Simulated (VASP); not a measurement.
```
TiO2
1.0
    4.59471     0.00000     0.00000
    0.00000     4.59471     0.00000
    0.00000     0.00000     2.94372
Ti O
2 4
Direct
  0.00000   0.00000   0.00000
  0.50000   0.50000   0.50000
  0.30427   0.30427   0.00000
  0.80427   0.19573   0.50000
  0.19573   0.80427   0.50000
  0.69573   0.69573   0.00000
```

The numbers are results of PBEsol GGA, VASP's PBE PAW potentials (set 64) (plane waves; VASP 6.6.1), not measurements. Numerical set-up: 600 eV cut-off, 8×8×10 Γ-centred mesh, Gaussian smearing of 0.050 eV, potentials Ti_sv O.

Each row applies one change to this cell, which was relaxed at other settings and keeps the small stress of the first row; at a fixed cut-off the stress holds a Pulay part, so it need not integrate to ΔE exactly. Stress is in GPa, positive when the cell is compressed; gaps are those on the k-mesh, and 0.00 means metallic.

```tsv
change	ΔE (meV/atom)	σxx	σyy	σzz	largest shear component, with its sign (GPa)	largest force (eV/Å)	gap (eV)
none	0.0	-0.35	-0.35	-0.52	0.00	0.015	1.83
isotropic strain of +0.5 % with the ions relaxed	1.6	-3.34	-3.34	-4.43	0.00	0.001	1.82
isotropic strain of -0.5 % with the ions relaxed	1.8	2.96	2.96	3.71	0.00	0.002	1.84
isotropic strain of +1.0 % with the ions relaxed	6.3	-6.11	-6.11	-8.14	0.00	0.001	1.81
isotropic strain of -1.0 % with the ions relaxed	7.1	6.53	6.53	8.18	0.00	0.000	1.86
isotropic strain of +1.5 % with the ions relaxed	14.1	-8.65	-8.65	-11.63	0.00	0.000	1.80
isotropic strain of -1.5 % with the ions relaxed	16.2	10.38	10.38	12.93	0.00	0.000	1.87
isotropic strain of +2.0 % with the ions relaxed	24.7	-10.96	-10.96	-14.91	0.00	0.000	1.79
isotropic strain of -2.0 % with the ions relaxed	29.2	14.54	14.54	17.98	0.00	0.000	1.89
isotropic strain of +2.5 % with the ions relaxed	38.0	-13.06	-13.06	-18.00	0.00	0.000	1.78
isotropic strain of -2.5 % with the ions relaxed	46.4	19.00	19.00	23.33	0.00	0.000	1.91
isotropic strain of +3.0 % with the ions relaxed	53.8	-14.94	-14.94	-20.91	0.00	0.001	1.78
isotropic strain of -3.0 % with the ions relaxed	67.9	23.79	23.79	29.03	0.00	0.001	1.93
```

Failed runs are left out, and for metals the shear rows, which the mesh's noise covers.

The compound is TiO2 in the rutile structure. The ions were relaxed within the rutile symmetry; polar distortions, which stretching favours in rutile, were not tried, so the stretched rows need not be true minima.
